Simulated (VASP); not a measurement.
A run of VASP 6.6.1 is set up as follows.

The input POSCAR:

```
GaBi2B
1.0
    2.0903709356      1.2068762223      6.9631155675
   -2.0903709356      1.2068762223      6.9631155675
    0.0000000000     -2.4137524447      6.9631155674
B Ga Bi
1 1 2
Direct
    0.9993770610     -0.0006229390     -0.0006229390
    0.4983583249      0.4983583249      0.4983583249
    0.3671854812      0.3671854812      0.3671854812
    0.8850791331      0.8850791331      0.8850791331
```

Contents of INCAR.step1:

```
SYSTEM = GaBi2B
PREC     = Accurate       ! precision mode
ENCUT    = 520            ! plane-wave cutoff, eV
ISMEAR   = -1             ! smearing method
SIGMA    = 0.5            ! smearing width, eV
LREAL    = .False.        ! projectors in reciprocal space
LASPH    = .True.         ! aspherical terms in the spheres
NELM     = 100            ! most SCF steps
NBANDS   = 31             ! bands
GGA      = PE             ! functional
ALGO     = Normal         ! electronic algorithm
EDIFF    = 1E-4           ! SCF threshold, eV
LWAVE    = .True.         ! write WAVECAR
LCHARG   = .False.        ! write CHGCAR
```

The input INCAR.step2:

```
SYSTEM = GaBi2B
PREC     = Accurate       ! precision mode
ENCUT    = 520            ! plane-wave cutoff, eV
EDIFF    = 1E-6           ! SCF threshold, eV
ISMEAR   = -1             ! smearing method
SIGMA    = 0.5            ! smearing width, eV
LREAL    = .False.        ! projectors in reciprocal space
LASPH    = .True.         ! aspherical terms in the spheres
NELM     = 100            ! most SCF steps
ALGO     = Normal         ! electronic algorithm
ISIF     = 2              ! what is computed and relaxed
LWAVE    = .False.        ! write WAVECAR
LCHARG   = .False.        ! write CHGCAR
METAGGA  = R2SCAN         ! meta-GGA
LMIXTAU  = .True.       
NBANDS   = 31             ! bands
ISTART   = 1
```

KPOINTS

```
Automatic mesh
0
Gamma
  6 6 6
  0 0 0
```

Potentials or basis: VASP PAW PBE potentials, release 64 (B, Ga_d, Bi_d).

Launch:

```bash
$ cat potpaw_PBE.64/B/POTCAR potpaw_PBE.64/Ga_d/POTCAR potpaw_PBE.64/Bi_d/POTCAR > POTCAR
$ cp INCAR.step1 INCAR
$ mpirun -np 1 vasp_std > vasp.out
$ cp INCAR.step2 INCAR
$ mpirun -np 1 vasp_std > vasp.out
```

Q: Estimate the pressure.

A: 0.9 GPa.

Q: Estimate the band gap on the k mesh.

A: None (metal or under the smearing width).

Q: What does it give for the largest force?

A: 0.327 eV/Å.

Stress tensor (GPa, compression positive):
```
0.83 0.00 0.00
0.00 0.83 0.00
0.00 0.00 1.17
```

Caveat: the PAW data sets were made with another functional, which shifts forces and pressure a little; spin-orbit coupling is left out, which moves the levels of the heavy elements.

Time and hardware: the r2SCAN single point behind this (4 atoms in its input) took 24 min (wall time) on one MPI rank of Intel Xeon Platinum 8259CL (Skylake/Cascade Lake). The host was shared with other jobs.
